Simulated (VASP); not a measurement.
Level of theory: rev-vdW-DF2, VASP's PBE PAW potentials (set 64) (plane waves; VASP 6.6.1).

A VASP calculation is set up with these files.

### POSCAR
```
GdN
3.5717250
  0.0000000000   0.7071067209   0.7071067209
  0.7071067209   0.0000000000   0.7071067209
  0.7071067209   0.7071067209   0.0000000000
Gd N
1 1
direct
  0.0000000000   0.0000000000   0.0000000000
  0.5000000000   0.5000000000   0.5000000000
```

INCAR:
```
SYSTEM = GdN
PREC = Accurate
ENCUT = 520
EDIFF = 1E-7
NELM = 100
ALGO = Normal
LREAL = .FALSE.
LASPH = .TRUE.
ISMEAR = 1
SIGMA = 0.1
GGA = MK
PARAM1 = 0.1234568
PARAM2 = 0.7114
ZAB_VDW = -1.8867
LUSE_VDW = .TRUE.
AGGAC = 0.0
LMAXMIX = 6
LWAVE = .FALSE.
LCHARG = .FALSE.
ISIF = 2
```

File KPOINTS:
```
kpoints
0
Gamma
13 13 13
```

POTCAR, in this order: Gd_3 N (PBE.64 set). Program: vasp_std.

The resulting files:

### OUTCAR
```
 ion  position               nearest neighbor table
   1  0.000  0.000  0.000-   2 2.53   2 2.53   2 2.53   2 2.53   2 2.53   2 2.53
   2  0.500  0.500  0.500-   1 2.53   1 2.53   1 2.53   1 2.53   1 2.53   1 2.53
  LATTYP: Found a face centered cubic cell.
 ALAT       =     5.0511815056
 Subroutine PRICEL returns:
 Original cell was already a primitive cell.
 Subroutine GETGRP returns: Found 48 space group operations
The static configuration has the point symmetry O_h .
The dynamic configuration has the point symmetry O_h .
 Subroutine INISYM returns: Found 48 space group operations
 Subroutine IBZKPT returns following result:
 Found     84 irreducible k-points:

 Following reciprocal coordinates:
            Coordinates               Weight
  0.000000  0.000000  0.000000      1.000000
  0.076923  0.000000  0.000000      8.000000
  0.153846  0.000000  0.000000      8.000000
  0.230769  0.000000  0.000000      8.000000
  0.307692  0.000000  0.000000      8.000000
  0.384615  0.000000  0.000000      8.000000
  0.461538  0.000000  0.000000      8.000000
  0.076923  0.076923  0.000000      6.000000
  0.153846  0.076923  0.000000     24.000000
  0.230769  0.076923  0.000000     24.000000
  0.307692  0.076923  0.000000     24.000000
  0.384615  0.076923  0.000000     24.000000
  0.461538  0.076923  0.000000     24.000000
 -0.461538  0.076923  0.000000     24.000000
 -0.384615  0.076923  0.000000     24.000000
 -0.307692  0.076923  0.000000     24.000000
 -0.230769  0.076923  0.000000     24.000000
 -0.153846  0.076923  0.000000     24.000000
 -0.076923  0.076923  0.000000     12.000000
  0.153846  0.153846  0.000000      6.000000
  0.230769  0.153846  0.000000     24.000000
  0.307692  0.153846  0.000000     24.000000
  0.384615  0.153846  0.000000     24.000000
  0.461538  0.153846  0.000000     24.000000
...
```

OSZICAR:
```
       N       E                     dE             d eps       ncg     rms          rms(c)
DAV:   1     0.473404954455E+02    0.47340E+02   -0.68085E+03  1848   0.117E+03
DAV:   2    -0.121005196143E+02   -0.59441E+02   -0.55600E+02  2437   0.236E+02
DAV:   3    -0.153179673288E+02   -0.32174E+01   -0.31544E+01  2514   0.433E+01
DAV:   4    -0.153684600154E+02   -0.50493E-01   -0.50401E-01  2348   0.473E+00
DAV:   5    -0.153692872217E+02   -0.82721E-03   -0.82690E-03  2496   0.539E-01    0.246E+01
DAV:   6    -0.132503731216E+02    0.21189E+01   -0.20305E+01  2139   0.261E+01    0.232E+01
DAV:   7    -0.130093341110E+02    0.24104E+00   -0.16679E+00  2171   0.821E+00    0.161E+01
DAV:   8    -0.130095591372E+02   -0.22503E-03   -0.17057E-01  2037   0.416E+00    0.634E+00
DAV:   9    -0.130020022976E+02    0.75568E-02   -0.21679E-02  2187   0.125E+00    0.574E-01
DAV:  10    -0.130023443626E+02   -0.34206E-03   -0.85283E-04  2680   0.229E-01    0.540E-01
DAV:  11    -0.130022783514E+02    0.66011E-04   -0.40163E-04  2255   0.129E-01    0.165E-02
DAV:  12    -0.130022791903E+02   -0.83888E-06   -0.12865E-05  2472   0.300E-02    0.143E-02
DAV:  13    -0.130022793715E+02   -0.18121E-06   -0.21240E-06  2364   0.110E-02    0.239E-03
DAV:  14    -0.130022793955E+02   -0.23937E-07   -0.55131E-08  1551   0.225E-03
   1 F= -.13002279E+02 E0= -.13002287E+02  d E =0.228562E-04
```

OUTCAR:
```
------------------------ aborting loop because EDIFF is reached ----------------------------------------
  FORCE on cell =-STRESS in cart. coord.  units (eV):
  Direction    XX          YY          ZZ          XY          YZ          ZX
  --------------------------------------------------------------------------------------
  Total       -1.7003321     -1.7003321     -1.7003321      0.0000000      0.0000000     -0.0000000
  in kB      -84.5522955    -84.5522955    -84.5522955      0.0000000      0.0000000     -0.0000000
  external PRESSURE =     -84.5522955 kB  Pullay stress =       0.0000000 kB
  volume of cell :       32.22
      direct lattice vectors                 reciprocal lattice vectors
     0.000000000  2.525590753  2.525590753    -0.197973484  0.197973484  0.197973484
     2.525590753  0.000000000  2.525590753     0.197973484 -0.197973484  0.197973484
     2.525590753  2.525590753  0.000000000     0.197973484  0.197973484 -0.197973484
 POSITION                                       TOTAL-FORCE (eV/Angst)
 -----------------------------------------------------------------------------------
      0.00000      0.00000      0.00000        -0.000000      0.000000      0.000000
      2.52559      2.52559      2.52559         0.000000     -0.000000     -0.000000
 -----------------------------------------------------------------------------------
    total drift:                                0.000000      0.000000      0.000000
  FREE ENERGIE OF THE ION-ELECTRON SYSTEM (eV)
  ---------------------------------------------------
  free  energy   TOTEN  =       -13.0022793955 eV

  energy  without entropy=      -13.0023022516  energy(sigma->0) =      -13.00228701
```
(Selected blocks of OUTCAR.)

The 4f electrons are frozen in the core of the lanthanide potential, so 4f levels, which can set the real gap, and their magnetism are missing.

The compound is GdN in the rock salt structure. This cell is one point of a volume scan, at 1.06 of the reference volume.
